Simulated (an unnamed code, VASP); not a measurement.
**MnS2 (2H MnS2 monolayer) in two plane-wave programs**

One calculation is typed for both programs; each brings its own data sets. How far apart do they land? Of the first pair: The structure shown is the end of the unnamed-code relaxation below.

Program: the unnamed code. Level of theory: plane waves, with VASP 6.6.1 beside it; PBE. Results are calculated unless marked as measured.

### Step 1. Set-up

The cell holds 3 atoms: 1 Mn and 2 S. Its edges and angles: a = 3.081 Å, b = 3.081 Å, c = 16.160 Å, α = 90.0°, β = 90.0°, γ = 120.0°. As first built, before any earlier steps moved the atoms or strained the cell (in the runner's words): own sheet built from covalent radii; start for a relaxation. Vacuum lies along c.

### Step 2. The unnamed code: relaxation, PBE

The unnamed code runs on its PAW soft_1 files.

This run makes the geometry at which the two programs are then compared.

Contents of input.yaml:

```yaml
crystal:
  lattice:
    - [3.10856, 0.0, 0.0]
    - [-1.55428, 2.692092, 0.0]
    - [0.0, 0.0, 16.16]
  atoms:
    - { symbol: Mn, position: [0.0, 0.0, 0.5], spin: 4.0 }
    - { symbol: S, position: [0.33333333, 0.66666667, 0.59777989] }
    - { symbol: S, position: [0.33333333, 0.66666667, 0.40222011] }
magnetization:
  spin_polarized: true
kpoints:
  mp_grid: { grid: [6, 6, 1] }
scf:
  occupations: { method: fermi_dirac, width: 0.05 }
  max_iter: 100
  lower_state_search: "off"
hamiltonian:
  xc: pbe
  pseudopotentials: { kind: paw, paw: { folder: soft_1 } }
relax:
  adjacent_minimum: "off"
  f_tol: 0.05
  max_steps: 40
  cell: { fix: [c, alpha, beta] }
```

Started as:

```bash
$ dft run input.yaml --threads 4 --pin off --max-ram 10240MiB --backend cpu --events-out ev --progress --plain --runs-dir out
```

Numbers of over 12 decimals in the logs are rounded to 6 here.

Output:

```text
Engine: dft, aarch64-unknown-linux-gnu
Pseudopotentials: kind: paw
Pseudopotential: Mn, paw, valence charge 15, recommended cutoff 420 eV (normal), soft_1/Mn.paw
Pseudopotential: S, paw, valence charge 6, recommended cutoff 420 eV (normal), soft_1/S.paw
Functional definition: PBE
  parameter kappa = 0.804
  parameter beta = 0.066725
  exchange = pbe_x(kappa = kappa, mu = beta*pi^2/3)
  correlation = pbe_c(beta = beta)
Crystal: 3 atoms, lattice volume = 135.235 Å³
Basis set: ecut = 420 eV, 2635 PW (Γ), exchange–correlation on 48×48×240 points (8 copies of the dense FFT grid, shifted against one another)
Bands: 20, of which v1, the nominal top of the filled ones, is band 14 counted from 1 (13 counted from 0)
Symmetry: 12 space group operations
Space group: P-6m2 (ITA 187), of the structure as read, at distance tolerance 5.1e-5 Å
Magnetic group: BNS 187.209 (UNI 1439), of the structure as read, at distance tolerance 5.1e-5 Å
k-points: 7 of 36 (time reversal used)
Non-local potential: Mn, projectors of the file, l = 0: 3, l = 1: 2, l = 2: 3, l = 3: 1
Non-local potential: S, projectors of the file, l = 0: 2, l = 1: 2, l = 2: 1
PAW form: soft (Blöchl's): semilocal exchange-correlation on the pseudo side does not see the compensation charge
PAW one-centre angular grid: Mn, 590 points (default); XC on 64 Gauss nodes
PAW one-centre angular grid: S, 110 points (default); XC on 64 Gauss nodes
Initial density: superposition of atomic densities (neutral atoms: chi_scale 0, normalization atom)
Starting moments: Σ|m| = 4 μB on 1 of 3 sites
Initial wavefunctions: pseudopotential atomic-orbital guess
Functional: x = pbe(κ = 0.804, μ = 0.219515), c = pbe(β = 0.066725)
SCF iter   1: F=—  HF=-5703.803357 eV  |F-HF|=—  |Δ(HF+E_count)|=         —  Δρ=3.16e-2 (↑2.10e-2 ↓3.16e-2)  dr2=1.53e0  dr2_m=7.46e-1  M=2.508 μB ∫|m|=3.467 μB  β_m=0.30  ethr=3.10e-3  ⟨swp⟩=10.1  Hψ=2014  notcnv=0
preconditioner: auto → none  [insulator: Δε(μ)=0.225 eV  Ē_g=9.231 eV  σ=0.050 eV  W_gap=0.73  n_scr=10 (ndim 8)  ℏωp=13.9 eV  f_vac=0.582  D(μ)=1.73/eV (n_scr^D=6)  ε∞_Penn≈3.3]
SCF iter   2: F=—  HF=-5704.029597 eV  |F-HF|=—  |Δ(HF+E_count)|=   2.26e-1  Δρ=4.09e-2 (↑4.09e-2 ↓1.28e-2)  dr2=4.18e0  dr2_m=5.26e-1  M=2.902 μB ∫|m|=3.643 μB  β_m=0.30  ethr=3.10e-3  ⟨swp⟩=3.7  Hψ=587  notcnv=0  defer=20
preconditioner: auto → LDOS  [metal: Δε(μ)=0.147 eV  Ē_g=9.167 eV  σ=0.050 eV  W_gap=0.46  n_scr=10 (ndim 8)  ℏωp=13.9 eV  f_vac=0.587  D(μ)=1.69/eV (n_scr^D=6)]
spin=Collinear: LDOS preconditioning applied to the charge; magnetization (m = ρ↑ − ρ↓) channel mixes plain (no charge-response kernel on spin).
SCF iter   3: F=—  HF=-5703.693886 eV  |F-HF|=—  |Δ(HF+E_count)|=   3.36e-1  Δρ=2.23e-2 (↑2.23e-2 ↓1.93e-2)  dr2=1.40e-1  dr2_m=5.03e-1  M=2.698 μB ∫|m|=3.614 μB  β_m=0.30  ethr=3.10e-3  ⟨swp⟩=3.1  Hψ=467  notcnv=0  defer=17
Mixer restart at iter 3: flushing history
spin-set hold released at iteration 3 (the charge has settled, or the pull on large starting moments outlasts its swing): the magnetisation degrees of freedom join the quasi-Newton model from the next iteration; the mixer history was flushed
SCF iter   4: F=—  HF=-5703.754642 eV  |F-HF|=—  |Δ(HF+E_count)|=   6.08e-2  Δρ=1.78e-2 (↑1.72e-2 ↓1.78e-2)  dr2=4.95e-2  dr2_m=3.65e-1  M=2.583 μB ∫|m|=3.507 μB  β_m=0.54  ethr=5.20e-4  ⟨swp⟩=2.1  Hψ=374  notcnv=0  defer=17
SCF iter   5: F=—  HF=-5703.887631 eV  |F-HF|=—  |Δ(HF+E_count)|=   1.33e-1  Δρ=9.14e-3 (↑7.04e-3 ↓9.14e-3)  dr2=2.53e-2  dr2_m=7.85e-2  M=2.257 μB ∫|m|=3.098 μB  β_m=0.82  ethr=1.84e-4  ⟨swp⟩=3.2  Hψ=520  notcnv=0  defer=17
SCF iter   6: F=—  HF=-5703.930215 eV  |F-HF|=—  |Δ(HF+E_count)|=   4.26e-2  Δρ=5.90e-3 (↑2.45e-3 ↓5.90e-3)  dr2=3.97e-2  dr2_m=1.52e-2  M=1.872 μB ∫|m|=2.659 μB  β_m=0.82  ethr=9.38e-5  ⟨swp⟩=2.6  Hψ=551  notcnv=0  defer=23
SCF iter   7: F=—  HF=-5703.937221 eV  |F-HF|=—  |Δ(HF+E_count)|=   7.01e-3  Δρ=3.45e-3 (↑3.45e-3 ↓1.12e-3)  dr2=1.10e-2  dr2_m=5.64e-3  M=1.672 μB ∫|m|=2.424 μB  β_m=0.91  ethr=9.38e-5  ⟨swp⟩=2.5  Hψ=497  notcnv=0  defer=23
SCF iter   8: F=—  HF=-5703.942655 eV  |F-HF|=—  |Δ(HF+E_count)|=   5.43e-3  Δρ=2.16e-3 (↑2.16e-3 ↓1.72e-3)  dr2=1.18e-3  dr2_m=4.45e-3  M=1.529 μB ∫|m|=2.328 μB  β_m=0.87  ethr=4.07e-5  ⟨swp⟩=2.6  Hψ=456  notcnv=0  defer=23
SCF iter   9: F=—  HF=-5703.954170 eV  |F-HF|=—  |Δ(HF+E_count)|=   1.15e-2  Δρ=4.42e-3 (↑4.42e-3 ↓1.04e-3)  dr2=1.60e-2  dr2_m=8.53e-3  M=1.224 μB ∫|m|=2.043 μB  β_m=0.24  ethr=4.38e-6  ⟨swp⟩=3.5  Hψ=627  notcnv=0  defer=23  recentre
SCF iter  10: F=—  HF=-5703.951819 eV  |F-HF|=—  |Δ(HF+E_count)|=   2.35e-3  Δρ=2.92e-3 (↑2.92e-3 ↓1.49e-3)  dr2=4.49e-3  dr2_m=5.71e-3  M=1.232 μB ∫|m|=2.032 μB  β_m=0.19  ethr=4.38e-6  ⟨swp⟩=2.0  Hψ=514  notcnv=0  defer=23
[...]
SCF iter   6: F=—  HF=-5704.327517 eV  |F-HF|=—  |Δ(HF+E_count)|=   1.08e-5  Δρ=4.63e-5 (↑4.63e-5 ↓2.44e-5)  dr2=2.65e-6  dr2_m=1.02e-6  M=1.000 μB ∫|m|=1.378 μB  β_m=0.91  ethr=2.60e-7  ⟨swp⟩=2.1  Hψ=425  notcnv=0
SCF iter   7: F=—  HF=-5704.327520 eV  |F-HF|=—  |Δ(HF+E_count)|=   3.02e-6  Δρ=4.47e-5 (↑4.47e-5 ↓3.24e-5)  dr2=1.08e-5  dr2_m=5.18e-8  M=1.000 μB ∫|m|=1.377 μB  β_m=0.91  ethr=9.81e-9  ⟨swp⟩=2.9  Hψ=555  notcnv=0
SCF iter   8: F=—  HF=-5704.327519 eV  |F-HF|=—  |Δ(HF+E_count)|=   2.90e-7  Δρ=1.31e-5 (↑1.31e-5 ↓1.31e-5)  dr2=2.53e-6  dr2_m=5.90e-9  M=1.000 μB ∫|m|=1.377 μB  β_m=0.70  ethr=9.81e-9  ⟨swp⟩=2.4  Hψ=414  notcnv=0
SCF iter   9: F=-5704.327519 eV  HF=-5704.327519 eV  |F-HF|=9.57e-8  |Δ(HF+E_count)|=   4.98e-7  Δρ=3.85e-6 (↑3.85e-6 ↓3.24e-6)  dr2=1.63e-7  dr2_m=1.43e-9  M=1.000 μB ∫|m|=1.377 μB  ethr=1.11e-9  ⟨swp⟩=4.1  Hψ=1131  notcnv=0
SCF 3 converged in 9 iterations: F = -5704.327519 eV  dr2 = 1.63e-7
relax step   3: F+E_penalty+E_count = -5704.32751865 eV  Δ(F+E_penalty+E_count) = -2.960e-2 eV  max|allowed force component| = 1.156e-1 eV/Å  Δτ_max = 0.0105 Å  P = +0.229 GPa  Ω = 132.924 Å³  energy of the carried Pulay correction = +5.084e-4 eV  fix = [c, alpha, beta]  reactions: c +0.382 GPa  (9 SCF iters, dr2 threshold 3.00e-7 eV, accepted)
[...]
relax step   4: F+E_penalty+E_count = -5704.32836853 eV  Δ(F+E_penalty+E_count) = -8.499e-4 eV  max|allowed force component| = 1.669e-2 eV/Å  Δτ_max = 0.0088 Å  P = -0.027 GPa  Ω = 132.846 Å³  energy of the carried Pulay correction = +5.258e-4 eV  fix = [c, alpha, beta]  reactions: c -0.069 GPa  (6 SCF iters, dr2 threshold 3.00e-7 eV, accepted)
[...]
relax step   5: F+E_penalty+E_count = -5704.32760950 eV  Δ(F+E_penalty+E_count) = +7.590e-4 eV  max|allowed force component| = 1.610e-2 eV/Å  Δτ_max = 0.0000 Å  P = -0.016 GPa  Ω = 132.846 Å³  fix = [c, alpha, beta]  reactions: c -0.055 GPa  stress off target by 3.86e-3 GPa on what of the cell is left free  SCF on the basis re-selected at this cell (its energy is not comparable with the rows above)  (9 SCF iters)
basis re-selected at this cell: Δ(F+E_penalty+E_count) = +7.590e-4 eV, ΔP = +0.011 GPa vs the last step (what re-selecting the basis moved, of the pressure what is left beyond the Pulay correction that the steps carried, after the strain that the cell walked since its last selection, with what the two solves' SCF thresholds leave and, on support functions, any second-order correction that the steps lacked; it is no m [...]
SCF converged after 9 iterations
Magnetization: 1.0001 μB (14.0001 up, 12.9999 down)
Absolute magnetization: 1.3869 μB (∫|ρ↑−ρ↓|, with the PAW one-centre terms)
Spin contamination: 0.0455 ħ² per cell (⟨S²⟩ above its minimum at these occupations)
Per-site moments (μB) at R_I (Å): [(1.126016, 0.939848), (-0.067083, 0.939848), (-0.067083, 0.939848)]
Free energy (F): -5704.327610 eV
Harris-Foulkes:  -5704.327610 eV  (|F-HF|=3.64e-12)
Internal energy: -5704.302616 eV  (E = F + TS)
E sigma→0 (E₀):  -5704.315113 eV
Entropy (-TS):   -0.024993 eV (-8.331 meV/atom)
Fermi energy:    0.313613 eV
--- Per-component energies (eV) ---
  E_band       = -545.134080
  E_kinetic    = 532.274110
  E_local      = -15529.556489  (includes V_loc(G=0)·N_el)
  E_nonlocal   = 523.911460
  E_hartree    = 7300.402218
  E_xc         = -287.735959
  E_vxc        = -306.112597  (∫ρ·V_xc dr)
  E_paw        = -2542.476778  (= ΣΔE_a)
  E_vpaw       = -366.454955  (= ΣTr[D̂ρ^β])
  E_aug_tail   = 0.000100  (compensation charges beyond the density's cutoff)
  E_ewald      = 4298.878722
  E_smearing   = -0.024993  (= −TS)
  E_closure    = 0.000000  (closes the sum)
  Σ components = -5704.327610   (vs F -5704.327610, Δ=0.00e0)
--- Forces (eV/Å), atoms counted from 1 ---
  atom   1  Mn    -0.00000000     0.00000000     0.00000000
  atom   2  S     -0.00000000    -0.00000000    -0.01609849
  atom   3  S     -0.00000000    -0.00000000     0.01609849
  max |Σ_I F_I| component: 1.67e-16 eV/Å
--- Stress (GPa, compression-positive) ---
        0.003857       0.000000       0.000000
        0.000000       0.003857       0.000000
        0.000000       0.000000      -0.054905
  P = ⅓ Tr σ = -0.0157 GPa (-0.157 kbar)
--- Relaxed structure (4 steps of the walk, 4 accepted, 1 SCFs on fresh bases) ---
  F+E_penalty+E_count = -5704.32760950 eV   max|allowed force component| = 1.610e-2 eV/Å   (the final SCF, on the basis selected at the relaxed cell)
  cell:  # Å, volume = 132.8463 Å³
    - [3.080979, 0, 0]
    - [-1.540489, 2.668206, 0]
    - [0, 0, 16.16]
  atoms:
    - { symbol: Mn, position: [3.7007434429898756e-17, 3.2895496857430816e-17, 0.500000] }
    - { symbol: S, position: [0.333333, 0.666667, 0.588103] }
    - { symbol: S, position: [0.333333, 0.666667, 0.411897] }
```

Wall time 6.3 s (4 threads of Arm Neoverse V1, shared host); peak memory 0.33 GiB.

The column dr2 measures how far the density is from self-consistency, as an energy; F and HF (Harris–Foulkes) agree once it is small.

(Part 1 of 2 ends here.)

[Lines on the potential files, build, host, timing and source positions are cut from VASP's logs without a mark.]

[Logs are printed without paths, hosts, clocks, repeated set-up lines and the standing remarks that a program may print on its own settings, such as how far it seeks lower states.]

[Hosts, paths, dates, database ids (printed as entryN), source tags and the programs' standing remarks are cut or masked in the printed files.]

[VASP runs that did not converge can be left out without a line of their own.]
